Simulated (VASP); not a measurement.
A convergence study with VASP on P (space group P1): one setting is varied, all else stays as given below, so the limit is that of these other settings. ε∞ is the independent-particle value. PBE nearly closes the gap of black phosphorus, so ε∞ depends strongly on the k-mesh, which is coarse here: the study shows convergence with the number of bands only, not a converged ε∞ of the material.

```
P
1.0
    1.65500    -5.24000     0.00000
    1.65500     5.24000     0.00000
    0.00000     0.00000     4.38000
P
4
Cartesian
  1.65112   4.19036   4.02013
  1.65084   1.07509   1.80096
  1.62949  -1.07353   2.56282
  1.68855  -4.19192   0.37609
```

These are PBE GGA, VASP's PBE PAW potentials (set 64) (plane waves; VASP) values and carry that method's errors. The tightest run used: 550 eV cut-off, 6×6×4 Γ-centred mesh, Gaussian smearing of 0.050 eV, potentials P.

Problem. The settings run are NBANDS = 11; NBANDS = 12; NBANDS = 14; NBANDS = 18; NBANDS = 26; NBANDS = 42; NBANDS = 74; NBANDS = 138. From which on does the mean ε∞ stay within 1.0 of the tightest run?

Solution. From NBANDS = 18 on: it is off by 0.30 there and by less than 1.0 in any finer run, while NBANDS = 14 is off by 1.80.
```json
[
 {"setting": "NBANDS = 11", "mean ε∞": "14.14", "bands": "11", "difference judged ()": "8.79"},
 {"setting": "NBANDS = 12", "mean ε∞": "18.77", "bands": "12", "difference judged ()": "4.16"},
 {"setting": "NBANDS = 14", "mean ε∞": "21.13", "bands": "14", "difference judged ()": "1.80"},
 {"setting": "NBANDS = 18", "mean ε∞": "22.63", "bands": "18", "difference judged ()": "0.30"},
 {"setting": "NBANDS = 26", "mean ε∞": "22.89", "bands": "26", "difference judged ()": "0.04"},
 {"setting": "NBANDS = 42", "mean ε∞": "22.92", "bands": "42", "difference judged ()": "0.01"},
 {"setting": "NBANDS = 74", "mean ε∞": "22.93", "bands": "74", "difference judged ()": "0.00"},
 {"setting": "NBANDS = 138", "mean ε∞": "22.93", "bands": "138", "difference judged ()": "0.00"}
]
```

The structure is that of black phosphorus, generated from its prototype. The cell was not relaxed at this level, atoms are displaced from their ideal sites.
